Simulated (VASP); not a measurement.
Method: PBE GGA, VASP's PBE PAW potentials (set 64) (plane waves; VASP 6.6.1).

A VASP calculation is set up with these files.

**INCAR**
```
! general
SYSTEM   =  Ho
PREC     =  Accurate
ENCUT    =  400   ! plane-wave cut-off (eV)
LREAL    =  F
LASPH    =  T

! electronic loop
EDIFF    =  1E-6
NELM     =  100   ! most electronic steps
ALGO     =  Normal   ! blocked Davidson
LMAXMIX  =  6   ! l cut-off of mixed one-centre charges

! smearing
ISMEAR   =  0
SIGMA    =  0.05

! functional
GGA      =  PE   ! PBE

! ions
ISIF     =  2   ! forces and stress, cell fixed

! output
LWAVE    =  F
LCHARG   =  F
```

File KPOINTS:
```
Automatic mesh
0
Gamma
1 1 1
0 0 0
```

POSCAR:
```
Ho
3.65160
  0.5000000000  -0.8660253040   0.0000000000
  0.5000000000   0.8660253040   0.0000000000
  0.0000000000   0.0000000000   1.5698324022
Ho
2
Cartesian
  0.5000000000   0.2886756787   0.3924581006
  0.5000000000  -0.2886756787   1.1773743017
```

POTCAR, in this order: Ho_3 (PBE.64 set). Program: vasp_std.

Output of the run:

File OUTCAR:
```
 ion  position               nearest neighbor table
   1  0.333  0.667  0.250-   2 3.56   2 3.56   2 3.56   2 3.56   2 3.56   2 3.56
   2  0.667  0.333  0.750-   1 3.56   1 3.56   1 3.56   1 3.56   1 3.56   1 3.56
  LATTYP: Found a hexagonal cell.
 ALAT       =     3.6515996844
 C/A-ratio  =     1.5698325379
 Subroutine PRICEL returns:
 Original cell was already a primitive cell.
 Subroutine GETGRP returns: Found 24 space group operations
The static configuration has the point symmetry D_3d.
 The point group associated with its full space group is D_6h.
The dynamic configuration has the point symmetry D_3d.
 Subroutine INISYM returns: Found 24 space group operations
 Subroutine IBZKPT returns following result:
 Found      1 irreducible k-points:

 Following reciprocal coordinates:
            Coordinates               Weight
  0.000000  0.000000  0.000000      1.000000
   k-points           NKPTS =      1   k-points in BZ     NKDIM =      1   number of bands    NBANDS=     13
   number of dos      NEDOS =    301   number of ions     NIONS =      2
   total plane-waves  NPLWV =  23040
   dimension x,y,z NGX =    24 NGY =   24 NGZ =   40
   dimension x,y,z NGXF=    48 NGYF=   48 NGZF=   80
   ions per type =               2
   PREC   = accura    normal or accurate (medium, high low for compatibility)
   ISTART =      0    job   : 0-new  1-cont  2-samecut
   ICHARG =      2    charge: 1-file 2-atom 10-const
   ISPIN  =      1    spin polarized calculation?
   LNONCOLLINEAR =      F non collinear calculations
   LSORBIT =      F    spin-orbit coupling
   INIWAV =      1    electr: 0-lowe 1-rand  2-diag
   ENCUT  =  400.0 eV  29.40 Ry    5.42 a.u.   5.95  5.95  9.35*2*pi/ulx,y,z
   NELM   =    100;   NELMIN=  2; NELMDL= -5     # of ELM steps
   EDIFF  = 0.1E-05   stopping-criterion for ELM
   LREAL  =      F    real-space projection
   NLSPLINE    = F    spline interpolate recip. space projectors
   LMAXMIX     =    6 max onsite mixed and CHGCAR
   VOSKOWN=      0    Vosko Wilk Nusair interpolation
   EDIFFG = 0.1E-04   stopping-criterion for IOM
   NSW    =      0    number of steps for IOM
   NBLOCK =      1;   KBLOCK =      1    inner block; outer block
   IBRION =     -1    ionic relax: 0-MD 1-quasi-New 2-CG
   NFREE  =      0    steps in history (QN), initial steepest desc. (CG)
   ISIF   =      2    stress and relaxation
   ISYM   =      2    0-nonsym 1-usesym 2-fastsym
   TEIN   =    0.0    initial temperature
   TEBEG  =    0.0;   TEEND  =   0.0 temperature during run
   SMASS  =  -3.00    Nose mass-parameter (am)
   PSTRESS=    0.0 pullay stress
   NELECT =      18.0000    total number of electrons
   EFERMI =   0.00;   METHOD = LEGACY
   ISMEAR =     0;   SIGMA  =   0.05  broadening in eV -4-tet -1-fermi 0-gaus
   IALGO  =     38    algorithm
   LDIAG  =      T    sub-space diagonalisation (order eigenvalues)
   IMIX   =      4    mixing-type and parameters
     AMIX     =   0.40;   BMIX     =  1.00
     AMIX_MAG =   1.60;   BMIX_MAG =  1.00
     AMIN     =   0.10
   GGA     = PE    functional components
   VOSKOWN =     0    Vosko Wilk Nusair interpolation
   LHFCALC =     F    Hartree Fock is set to
   LHFONE  =     F    Hartree Fock one center treatment
   AEXX    =    0.0000 exact exchange contribution
   IVDW    =     0    specifies the selected vdW correction
   LEPSILON=     F    determine dielectric tensor
   LRPA    =     F    only Hartree local field effects (RPA)
  energy-cutoff  :      400.00
  volume of cell :       66.20
      direct lattice vectors                 reciprocal lattice vectors
     1.825800000 -3.162378000  0.000000000     0.273852558 -0.158108866  0.000000000
     1.825800000  3.162378000  0.000000000     0.273852558  0.158108866  0.000000000
     0.000000000  0.000000000  5.732400000     0.000000000  0.000000000  0.174447003
 k-point     1 :   0.0000 0.0000 0.0000  plane waves:    1177
 maximum number of plane-waves:      1177
```

OSZICAR:
```
       N       E                     dE             d eps       ncg     rms          rms(c)
DAV:   1     0.503861831824E+02    0.50386E+02   -0.75418E+03    34   0.102E+03
DAV:   2    -0.922108915248E+01   -0.59607E+02   -0.59250E+02    39   0.436E+02
DAV:   3    -0.118917833515E+02   -0.26707E+01   -0.26670E+01    39   0.579E+01
DAV:   4    -0.121265214345E+02   -0.23474E+00   -0.23467E+00    44   0.150E+01
DAV:   5    -0.121457749680E+02   -0.19254E-01   -0.19253E-01    44   0.255E+00    0.539E+01
DAV:   6    -0.120206353849E+02    0.12514E+00   -0.82838E-02    44   0.265E+00    0.328E+01
DAV:   7    -0.119434640457E+02    0.77171E-01   -0.18505E-01    44   0.374E+00    0.598E-01
DAV:   8    -0.119434566495E+02    0.73962E-05   -0.40970E-03    36   0.648E-01    0.245E-01
DAV:   9    -0.119434089923E+02    0.47657E-04   -0.46907E-04    44   0.233E-01    0.703E-02
DAV:  10    -0.119434049569E+02    0.40354E-05   -0.25200E-05    36   0.619E-02    0.280E-02
DAV:  11    -0.119434057085E+02   -0.75164E-06   -0.43178E-06    28   0.266E-02
   1 F= -.11943406E+02 E0= -.11943406E+02  d E =-.120751E-10
```

OUTCAR:
```
------------------------ aborting loop because EDIFF is reached ----------------------------------------
  FORCE on cell =-STRESS in cart. coord.  units (eV):
  Direction    XX          YY          ZZ          XY          YZ          ZX
  --------------------------------------------------------------------------------------
  Total       -2.2531371     -2.2531366     20.2577150     -0.0000000     -0.0000000      0.0000000
  in kB      -54.5336723    -54.5336597    490.3064134     -0.0000000     -0.0000000      0.0000000
  external PRESSURE =     127.0796938 kB  Pullay stress =       0.0000000 kB
  volume of cell :       66.20
      direct lattice vectors                 reciprocal lattice vectors
     1.825800000 -3.162378000  0.000000000     0.273852558 -0.158108866  0.000000000
     1.825800000  3.162378000  0.000000000     0.273852558  0.158108866  0.000000000
     0.000000000  0.000000000  5.732400000     0.000000000  0.000000000  0.174447003
 POSITION                                       TOTAL-FORCE (eV/Angst)
 -----------------------------------------------------------------------------------
      1.82580      1.05413      1.43310        -0.000000      0.000000      0.000000
      1.82580     -1.05413      4.29930         0.000000     -0.000000      0.000000
 -----------------------------------------------------------------------------------
    total drift:                                0.000004      0.000090     -0.000000
  FREE ENERGIE OF THE ION-ELECTRON SYSTEM (eV)
  ---------------------------------------------------
  free  energy   TOTEN  =       -11.9434057085 eV

  energy  without entropy=      -11.9434057085  energy(sigma->0) =      -11.94340571
```
(Selected blocks of OUTCAR.)

File OUTCAR:
```
 val. band max:        3.6009588708   @ k =   0.0000   0.0000   0.0000

 cond. band min:       4.3269279460   @ k =   0.0000   0.0000   0.0000


 Fermi energy:         3.8331860264

 k-point     1 :       0.0000    0.0000    0.0000
  band No.  band energies     occupation
      1     -21.9955      2.00000
      2     -21.7799      2.00000
      3     -21.7799      2.00000
      4     -21.6988      2.00000
      5     -21.6988      2.00000
      6     -21.4569      2.00000
      7      -2.4774      2.00000
      8       0.5447      2.00000
      9       3.6010      2.00000
     10       4.3269      0.00000
     11       4.3274      0.00000
     12       4.6966      0.00000
     13       4.9433      0.00000
```

The 4f electrons are frozen in the core of the lanthanide potential, so the 4f levels and their magnetism are missing. The run is not spin-polarized.

The crystal is elemental Ho, a metal, in the hcp structure. The cell was not relaxed at this level. The only k-point is Γ (spacing up to 1.99 per Å, 2π included), far too few for a metal: the gap between filled and empty levels is an artefact of this sampling, and the energy and the large, uneven stress are not converged. A dense k-mesh is needed for usable values.
